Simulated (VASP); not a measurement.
A cell of HgSe (zinc blende) near equilibrium:

```xyz
2
Lattice="0.0000 3.1347 3.1347 3.1347 0.0000 3.1347 3.1347 3.1347 0.0000" Properties=species:S:1:pos:R:3 pbc="T T T"
Hg     0.0000     3.1347     3.1347
Se     1.5673     1.5673     1.5673
```

All values below come from PBE GGA, VASP's PBE PAW potentials (set 64) (plane waves; VASP).

```tsv
run	ΔE (meV/atom)	σxx	σyy	σzz	largest shear component, with its sign (GPa)
as it is	0.0	0.01	0.01	0.01	0.00
after one change	1.3	0.81	0.61	0.61	0.00
```
Stress is in GPa, positive when the cell is compressed.

**Question.** Which change was made?
(A) uniaxial strain of +1.5 % along z
(B) uniaxial strain of -1.5 % along x
(C) biaxial strain of -3.0 % in the xy plane
(D) biaxial strain of +4.0 % in the xz plane

**Answer.** B, uniaxial strain of -1.5 % along x

The compound is HgSe in the zinc blende structure.
